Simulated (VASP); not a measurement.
# Ta2Ge with PBEsol: from relaxation to properties, part 3 of 5

What structure does Ta2Ge take at this level, and what are its properties? The cell is generated by rule, not measured, and may not be a known phase.

VASP 6.6.1, plane waves and PAW; the level of theory is named at each step.

So far. Step 4 (Single point with fields (PBEsol)): In this run the pressure is 0.10 GPa, small enough to go on. Step 5 (Band structure (PBEsol)): There is no gap at this level.

### Step 6. Total and projected DOS (PBEsol)

Level of this step: PBEsol; plane waves and PAW (Ta_pv, Ge_d); invented cell (VASP).

A density of states needs more k-points than a total energy; ISMEAR = -5 takes tetrahedra, and LORBIT projects the states on the PAW spheres. The mesh is finer than in the run before.

Input file INCAR:

```
SYSTEM = Ta2Ge
PREC = Accurate
ENCUT = 410
EDIFF = 1E-06
NELM = 100
ISMEAR = -5
SIGMA = 0.05
LREAL = .FALSE.
ALGO = Normal
GGA = PS
NBANDS = 31
LORBIT = 11
LWAVE = .FALSE.
LCHARG = .FALSE.
NEDOS = 2001
```

Input file POSCAR:

```
Ta2Ge
1.0
    2.7236275156      0.0000000000      0.0000000000
    0.0000000000      2.7236275156      0.0000000000
    0.0000000000      0.0000000000      7.8794908950
Ta Ge
2 1
Direct
    0.5000000000      0.5000000000      0.1720717401
    0.5000000000      0.5000000000      0.8279282599
    0.5000000000      0.5000000000      0.5000000000
```

Input file KPOINTS:

```
Automatic mesh
0
Gamma
14 14 5
0 0 0
```

PAW data sets: Ta_pv and Ge_d (PBE family, release 64).

Run with:

```
$ mpirun -np 1 vasp_std
```

The log of the run:

```text
[... set-up lines as in an earlier step ...]
 entering main loop
       N       E                     dE             d eps       ncg     rms          rms(c)
DAV:   1     0.290492159177E+03    0.29049E+03   -0.16272E+04  8638   0.202E+03
DAV:   2    -0.653459546989E+00   -0.29115E+03   -0.27793E+03  7009   0.523E+02
DAV:   3    -0.277034780746E+02   -0.27050E+02   -0.26580E+02  7923   0.101E+02
DAV:   4    -0.284595010644E+02   -0.75602E+00   -0.75524E+00  7652   0.179E+01
DAV:   5    -0.284711148962E+02   -0.11614E-01   -0.11615E-01  8336   0.244E+00    0.175E+01
DAV:   6    -0.278226833241E+02    0.64843E+00   -0.65484E-01  7709   0.525E+00    0.867E+00
DAV:   7    -0.276481966201E+02    0.17449E+00   -0.43303E-01  7987   0.446E+00    0.734E-01
DAV:   8    -0.276442789444E+02    0.39177E-02   -0.27558E-02  7970   0.105E+00    0.386E-01
DAV:   9    -0.276427533664E+02    0.15256E-02   -0.28625E-03  8303   0.396E-01    0.129E-01
DAV:  10    -0.276426130769E+02    0.14029E-03   -0.44746E-04  8061   0.133E-01    0.362E-02
DAV:  11    -0.276426287668E+02   -0.15690E-04   -0.24492E-05  8868   0.437E-02    0.157E-02
DAV:  12    -0.276426344326E+02   -0.56657E-05   -0.14515E-06  5557   0.991E-03    0.234E-03
DAV:  13    -0.276426335536E+02    0.87898E-06   -0.47499E-07  4587   0.861E-03
   1 F= -.27642634E+02 E0= -.27642634E+02  d E =0.000000E+00
 -----------------------------------------------------------------------------
|                                                                             |
|           W    W    AA    RRRRR   N    N  II  N    N   GGGG   !!!           |
|           W    W   A  A   R    R  NN   N  II  NN   N  G    G  !!!           |
|           W    W  A    A  R    R  N N  N  II  N N  N  G       !!!           |
|           W WW W  AAAAAA  RRRRR   N  N N  II  N  N N  G  GGG   !            |
|           WW  WW  A    A  R   R   N   NN  II  N   NN  G    G                |
|           W    W  A    A  R    R  N    N  II  N    N   GGGG   !!!           |
|                                                                             |
|     Tetrahedron method does not include variations of the Fermi             |
|     occupations, so forces and stress will be inaccurate. We suggest        |
|     using a different smearing scheme ISMEAR = 1 or 2 for metals in         |
|     relaxations.                                                            |
|                                                                             |
 -----------------------------------------------------------------------------
```

It took 72 s on 1 MPI rank of Intel Xeon 6975P-C (Granite Rapids), shared host; peak memory 0.24 GiB.

Parts of OUTCAR (step 6):

```text
   k-points           NKPTS =    108   k-points in BZ     NKDIM =    108   number of bands    NBANDS=     31

   NELECT =      36.0000    total number of electrons

 E-fermi :   5.2565

 k-point     1 :       0.0000    0.0000    0.0000
  band No.  band energies     occupation
    ...
     14      -0.5010      2.00000
     15       2.3789      2.00000
     16       2.7067      2.00000
     17       3.2104      2.00000
     18       3.4972      2.00000
     19       7.9992      0.00000
     20       7.9992      0.00000
     21       9.0763      0.00000
     22      10.0304      0.00000
     23      10.0304      0.00000
    ...

  Total        0.0622686      0.0622686     -0.4957523      0.0000000     -0.0000000      0.0000000
  in kB        1.7068148      1.7068148    -13.5888194      0.0000000     -0.0000000      0.0000000
  external PRESSURE =      -3.3917299 kB  Pullay stress =       0.0000000 kB

 POSITION                                       TOTAL-FORCE (eV/Angst)
 -----------------------------------------------------------------------------------
      1.36181      1.36181      1.35584        -0.000000      0.000000     -0.064083
      1.36181      1.36181      6.52365         0.000000      0.000000      0.064083
      1.36181      1.36181      3.93975         0.000000      0.000000      0.000000
 -----------------------------------------------------------------------------------
    total drift:                                0.000000      0.000000      0.000000

  FREE ENERGIE OF THE ION-ELECTRON SYSTEM (eV)
  ---------------------------------------------------
  free  energy   TOTEN  =       -27.6426335536 eV

  energy  without entropy=      -27.6426335536  energy(sigma->0) =      -27.64263355

[... 6 parts as in an earlier step ...]

[... 10 further parts left out ...]
```

With tetrahedra the forces and stress of a metal are not exact derivatives of the energy.

This step gave:

```
irreducible k-points   : 108
Fermi energy           : 5.256 eV
pressure               : -0.3392 GPa
DOS at the Fermi level : 1.129 states/eV/cell
```

The density of states has structure finer than the step of the table below, so its rows give means over 1 eV, whole bins alone (the curve runs from -12.0 to 3.22 eV). Peaks (eV: height): total -2.9: 3.36, -1.9: 3.62, -1.3: 4.20, 3.0: 5.66; Ta d -1.9: 2.03, -1.4: 2.28, 3.0: 3.91; Ge p -2.9: 0.318, -1.2: 0.266, -0.7: 0.256, 1.4: 0.254; Ge s -8.0: 0.324, 1.6: 0.0896.

States under -12.0 eV and over 3.2 eV are left out. The density of states by energy, zero at the Fermi level; means over each step; values in states/eV/cell:

| energy (eV) | total | Ta d | Ge p | Ge s |
| --- | --- | --- | --- | --- |
| -11 | 0.332 | 0.00399 | 0.00583 | 0.175 |
| -10 | 0.345 | 0.00614 | 0.0140 | 0.177 |
| -9 | 0.376 | 0.00908 | 0.0198 | 0.194 |
| -8 | 0.461 | 0.0148 | 0.0217 | 0.251 |
| -7 | 0.293 | 0.00999 | 0.0207 | 0.126 |
| -6 | 0.372 | 0.0127 | 0.0274 | 0.0762 |
| -5 | 0.708 | 0.0639 | 0.0963 | 0.0524 |
| -4 | 1.22 | 0.232 | 0.161 | 0.0189 |
| -3 | 2.58 | 0.864 | 0.257 | 0.0352 |
| -2 | 2.92 | 1.47 | 0.213 | 0.0383 |
| -1 | 3.15 | 1.63 | 0.229 | 0.0222 |
| 0 | 1.86 | 0.932 | 0.121 | 0.0238 |
| 1 | 2.60 | 1.41 | 0.186 | 0.0384 |
| 2 | 2.50 | 1.41 | 0.177 | 0.0442 |

Force by atom:

| atom | x (eV/Å) | y (eV/Å) | z (eV/Å) | size |
| --- | --- | --- | --- | --- |
| Ta1 | 0.0000 | 0.0000 | -0.0641 | 0.0641 |
| Ta2 | 0.0000 | 0.0000 | 0.0641 | 0.0641 |
| Ge3 | 0.0000 | 0.0000 | 0.0000 | 0.0000 |

The finer mesh and the other smearing move the Fermi level by +0.01 eV from the 10×10×4 run, a small shift, which tests the Fermi level alone. Of the states within 0.3 eV of the Fermi level, the largest shares in the PAW spheres are Ta d 49 % and Ge p 6 %. The rest lies in smaller channels or between the spheres.

### Step 7. Bands along the symmetry lines (PBEsol + SOC)

This step: PBEsol, spin-orbit coupling; plane waves and PAW (Ta_pv, Ge_d); invented cell (VASP 6.6.1).

The mesh alone shows little of the dispersion and can miss band extrema, so KPOINTS_OPT adds a path through the symmetry points after the self-consistent cycle. Spin-orbit coupling needs spinors and the noncollinear program, where each band holds one electron.

Input file INCAR:

```
SYSTEM = Ta2Ge
PREC = Accurate
ENCUT = 410
EDIFF = 1E-06
NELM = 100
ISMEAR = -1
SIGMA = 0.05
LREAL = .FALSE.
ALGO = Normal
GGA = PS
LNONCOLLINEAR = .TRUE.
MAGMOM = 0 0 0 0 0 0 0 0 0
NBANDS = 48
GGA_COMPAT = .FALSE.
LASPH = .TRUE.
LSORBIT = .TRUE.
LMAXMIX = 4
LORBIT = 11
LWAVE = .FALSE.
LCHARG = .FALSE.
```

POSCAR is that of step 6.

Input file KPOINTS:

```
Automatic mesh
0
Gamma
8 8 3
0 0 0
```

Input file KPOINTS_OPT:

```
Line mode
16
Line-mode
Reciprocal
  0.00000000   0.00000000   0.00000000 GAMMA
  0.00000000   0.50000000   0.00000000 X

  0.00000000   0.50000000   0.00000000 X
  0.50000000   0.50000000   0.00000000 M

  0.50000000   0.50000000   0.00000000 M
  0.00000000   0.00000000   0.00000000 GAMMA

  0.00000000   0.00000000   0.00000000 GAMMA
  0.00000000   0.00000000   0.50000000 Z

  0.00000000   0.00000000   0.50000000 Z
  0.00000000   0.50000000   0.50000000 R

  0.00000000   0.50000000   0.50000000 R
  0.50000000   0.50000000   0.50000000 A

  0.50000000   0.50000000   0.50000000 A
  0.00000000   0.00000000   0.50000000 Z

  0.00000000   0.50000000   0.00000000 X
  0.00000000   0.50000000   0.50000000 R

  0.50000000   0.50000000   0.00000000 M
  0.50000000   0.50000000   0.50000000 A
```

Run with:

```
$ mpirun -np 1 vasp_ncl
```

The log of the run:

```text
[... set-up lines as in an earlier step ...]
 entering main loop
       N       E                     dE             d eps       ncg     rms          rms(c)
DAV:   1     0.361040115681E+03    0.36104E+03   -0.16058E+04  3688   0.264E+03
DAV:   2     0.186062302437E+02   -0.34243E+03   -0.33118E+03  2896   0.727E+02
DAV:   3    -0.270092153789E+02   -0.45615E+02   -0.43845E+02  3312   0.166E+02
DAV:   4    -0.298758072562E+02   -0.28666E+01   -0.28222E+01  3712   0.438E+01
DAV:   5    -0.299410558850E+02   -0.65249E-01   -0.65160E-01  3464   0.729E+00    0.177E+01
DAV:   6    -0.292854339712E+02    0.65562E+00   -0.97812E-01  3520   0.712E+00    0.869E+00
DAV:   7    -0.291147049597E+02    0.17073E+00   -0.62302E-01  3336   0.640E+00    0.184E+00
DAV:   8    -0.291019990349E+02    0.12706E-01   -0.87377E-02  3624   0.201E+00    0.481E-01
DAV:   9    -0.291002532952E+02    0.17457E-02   -0.88454E-03  3624   0.880E-01    0.159E-01
DAV:  10    -0.291000547930E+02    0.19850E-03   -0.13518E-03  3536   0.276E-01    0.868E-02
DAV:  11    -0.291000348035E+02    0.19990E-04   -0.19174E-04  3376   0.845E-02    0.366E-02
DAV:  12    -0.291000371384E+02   -0.23349E-05   -0.28874E-05  3736   0.429E-02    0.162E-02
DAV:  13    -0.291000370804E+02    0.57947E-07   -0.34025E-06  3184   0.164E-02
   1 F= -.29100037E+02 E0= -.29090133E+02  d E =-.198078E-01  mag=     0.0000    -0.0000    -0.0000
 Start KPOINTS_OPT (optional k-point list driver)
k-point batch [1-30\144]
       N       E                     dE             ncg
DAV:   1    -0.348661489878E+04   -0.30455E+05     3720
DAV:   2    -0.138350967197E+05   -0.10348E+05     2904
DAV:   3    -0.151915789731E+05   -0.13565E+04     3352
DAV:   4    -0.152720025556E+05   -0.80424E+02     3664
DAV:   5    -0.152741497964E+05   -0.21472E+01     3376
DAV:   6    -0.152742286162E+05   -0.78820E-01     3832
DAV:   7    -0.152742305785E+05   -0.19623E-02     3424
DAV:   8    -0.152742306785E+05   -0.99940E-04     3848
DAV:   9    -0.152742306838E+05   -0.53345E-05     2800
DAV:  10    -0.152742306841E+05   -0.28832E-06     2176
[...]
k-point batch [121-144\144]
       N       E                     dE             ncg
DAV:   1     0.394111573646E+04   -0.38484E+05     3048
DAV:   2    -0.407524191010E+04   -0.80164E+04     2336
DAV:   3    -0.514448826052E+04   -0.10692E+04     2760
DAV:   4    -0.520385559329E+04   -0.59367E+02     2752
DAV:   5    -0.520561123420E+04   -0.17556E+01     2904
DAV:   6    -0.520565549718E+04   -0.44263E-01     2856
DAV:   7    -0.520565716755E+04   -0.16704E-02     3032
DAV:   8    -0.520565721384E+04   -0.46292E-04     2776
DAV:   9    -0.520565721603E+04   -0.21868E-05     2048
DAV:  10    -0.520565721619E+04   -0.16112E-06     1704
```

Wall time 8.2 min (1 MPI rank); peak memory 0.32 GiB.

Parts of OUTCAR (step 7):

```text
   k-points           NKPTS =     30   k-points in BZ     NKDIM =     30   number of bands    NBANDS=     48

   NELECT =      36.0000    total number of electrons

 E-fermi :   5.1809

 k-point     1 :       0.0000    0.0000    0.0000
  band No.  band energies     occupation
    ...
     32       2.6186      1.00000
     33       3.1169      1.00000
     34       3.1169      1.00000
     35       3.5003      1.00000
     36       3.5003      1.00000
     37       7.8414      0.00000
     38       7.8414      0.00000
     39       8.1301      0.00000
     40       8.1301      0.00000
     41       9.0659      0.00000
    ...

  Total        0.1052116      0.1052116     -0.6086650      0.0000000     -0.0000000      0.0000000
  in kB        2.8839040      2.8839040    -16.6838147      0.0000000     -0.0000000      0.0000000
  external PRESSURE =      -3.6386689 kB  Pullay stress =       0.0000000 kB

 POSITION                                       TOTAL-FORCE (eV/Angst)
 -----------------------------------------------------------------------------------
      1.36181      1.36181      1.35584         0.000000     -0.000000      0.052461
      1.36181      1.36181      6.52365        -0.000000      0.000000     -0.052461
      1.36181      1.36181      3.93975         0.000000      0.000000      0.000000
 -----------------------------------------------------------------------------------
    total drift:                                0.000000      0.000000      0.000000

  FREE ENERGIE OF THE ION-ELECTRON SYSTEM (eV)
  ---------------------------------------------------
  free  energy   TOTEN  =       -29.1000370804 eV

  energy  without entropy=      -29.0802293241  energy(sigma->0) =      -29.09013320

 Spin-Orbit-Coupling matrix elements
 Ion:    1  E_soc:     -1.4415745
 Ion:    2  E_soc:     -1.4415745
 Ion:    3  E_soc:     -0.0195371

 magnetization (x)
# of ion       s       p       d       tot
------------------------------------------
    1        0.000   0.000   0.000   0.000
    2        0.000   0.000   0.000   0.000
    3        0.000   0.000  -0.000  -0.000
--------------------------------------------------
tot          0.000   0.000  -0.000  -0.000

 magnetization (y)
# of ion       s       p       d       tot
------------------------------------------
    1        0.000   0.000   0.000   0.000
    2        0.000   0.000   0.000   0.000
    3        0.000   0.000   0.000   0.000
--------------------------------------------------
tot          0.000   0.000   0.000   0.000

 magnetization (z)
# of ion       s       p       d       tot
------------------------------------------
    1        0.000   0.000   0.000   0.000
    2        0.000   0.000   0.000   0.000
    3        0.000  -0.000  -0.000  -0.000
--------------------------------------------------
tot          0.000  -0.000  -0.000  -0.000

[... 6 parts as in an earlier step ...]

[... 10 further parts left out ...]
```

LASPH is switched on together with spin-orbit coupling, so the change from the scalar run holds both.

This step gave:

```
bands                   : 48
irreducible k-points    : 30
free energy (TOTEN)     : -29.10 eV
energy at zero smearing : -29.09 eV
Fermi energy            : 5.181 eV
pressure                : -0.3639 GPa
```

On-site spin-orbit energy by atom:

| atom | on-site spin-orbit energy (eV) |
| --- | --- |
| Ta1 | -1.44 |
| Ta2 | -1.44 |
| Ge3 | -0.02 |

Electronic bands along the path, in eV, zero at the Fermi level; # counts the bands kept:

| point | #11 | #12 | #13 | #14 | #15 | #16 | #17 | #18 |
| --- | --- | --- | --- | --- | --- | --- | --- | --- |
| Γ | -2.06 | -2.06 | -1.68 | -1.68 | 2.66 | 2.66 | 2.95 | 2.95 |
| 0.53 of the way | -1.01 | -1.01 | -0.15 | -0.15 | 0.25 | 0.25 | 1.65 | 1.65 |
| X | -1.19 | -1.19 | -0.96 | -0.96 | -0.19 | -0.19 | 2.48 | 2.48 |
| 0.47 of the way | -0.83 | -0.83 | -0.56 | -0.56 | 0.18 | 0.18 | 0.51 | 0.51 |
| M | -0.24 | -0.24 | 0.07 | 0.07 | 0.50 | 0.50 | 0.78 | 0.78 |
| 0.53 of the way | -0.22 | -0.22 | -0.05 | -0.05 | 0.60 | 0.60 | 0.76 | 0.76 |
| Γ | -2.06 | -2.06 | -1.68 | -1.68 | 2.66 | 2.66 | 2.95 | 2.95 |
| 0.47 of the way | -2.07 | -2.07 | -1.37 | -1.37 | 2.71 | 2.71 | 3.02 | 3.02 |
| Z | -2.07 | -2.07 | -1.05 | -1.05 | 2.78 | 2.78 | 3.13 | 3.13 |
| 0.47 of the way | -0.82 | -0.82 | -0.75 | -0.75 | 0.92 | 0.92 | 2.21 | 2.21 |
| R | -1.80 | -1.80 | 0.60 | 0.60 | 1.12 | 1.12 | 2.27 | 2.27 |
| 0.47 of the way | -0.78 | -0.78 | -0.12 | -0.12 | 0.70 | 0.70 | 0.94 | 0.94 |
| A | -1.79 | -1.79 | -1.58 | -1.58 | -1.26 | -1.26 | 2.38 | 2.38 |
| 0.53 of the way | -0.10 | -0.10 | 0.01 | 0.01 | 0.67 | 0.67 | 1.54 | 1.54 |
| Z | -2.07 | -2.07 | -1.05 | -1.05 | 2.78 | 2.78 | 3.13 | 3.13 |
| jump to X | -1.19 | -1.19 | -0.96 | -0.96 | -0.19 | -0.19 | 2.48 | 2.48 |
| 0.47 of the way | -1.45 | -1.45 | -0.49 | -0.49 | 0.98 | 0.98 | 2.05 | 2.05 |
| R | -1.80 | -1.80 | 0.60 | 0.60 | 1.12 | 1.12 | 2.27 | 2.27 |
| jump to M | -0.24 | -0.24 | 0.07 | 0.07 | 0.50 | 0.50 | 0.78 | 0.78 |
| 0.53 of the way | -1.17 | -1.17 | -0.92 | -0.92 | -0.62 | -0.62 | 1.63 | 1.63 |
| A | -1.79 | -1.79 | -1.58 | -1.58 | -1.26 | -1.26 | 2.38 | 2.38 |

Of the projections kept (Ta, Ge), the largest for each band there; the rest of the weight can lie on other orbitals:

| point | #11 | #12 | #13 | #14 | #15 | #16 | #17 | #18 |
| --- | --- | --- | --- | --- | --- | --- | --- | --- |
| Γ | Ta 1.00 | Ta 1.00 | Ta 0.98 | Ta 0.98 | Ta 0.96 | Ta 0.96 | Ta 0.96 | Ta 0.96 |
| X | Ta 0.93 | Ta 0.93 | Ta 0.69 | Ta 0.69 | Ta 0.93 | Ta 0.93 | Ta 1.00 | Ta 1.00 |
| M | Ta 0.56 | Ta 0.56 | Ta 0.55 | Ta 0.55 | Ta 0.95 | Ta 0.95 | Ta 0.95 | Ta 0.95 |
| Γ | Ta 1.00 | Ta 1.00 | Ta 0.98 | Ta 0.98 | Ta 0.96 | Ta 0.96 | Ta 0.96 | Ta 0.96 |
| Z | Ta 1.00 | Ta 1.00 | Ta 0.92 | Ta 0.92 | Ta 0.98 | Ta 0.98 | Ta 0.99 | Ta 0.99 |
| R | Ta 0.89 | Ta 0.89 | Ta 0.88 | Ta 0.88 | Ta 0.85 | Ta 0.85 | Ta 0.65 | Ta 0.65 |

Force by atom:

| atom | x (eV/Å) | y (eV/Å) | z (eV/Å) | size |
| --- | --- | --- | --- | --- |
| Ta1 | 0.0000 | 0.0000 | 0.0525 | 0.0525 |
| Ta2 | 0.0000 | 0.0000 | -0.0525 | 0.0525 |
| Ge3 | 0.0000 | 0.0000 | 0.0000 | 0.0000 |

At these settings, which differ from those of the relaxation, the cell is under a tension of 0.4 GPa.

[end of part 3 of 5]

[Lines on the potential files, build, host, timing and source positions are cut from VASP's logs without a mark.]

[Logs are printed without paths, hosts, clocks, repeated set-up lines and the standing remarks that a program may print on its own settings, such as how far it seeks lower states.]

[Hosts, paths, dates, database ids (printed as entryN), source tags and the programs' standing remarks are cut or masked in the printed files.]

[A measured line is paired with the nearest computed mode of its activity, which favours agreement.]

[In band tables of VASP the shares of atoms and orbitals are scaled to a sum of 1 inside the atoms' spheres.]
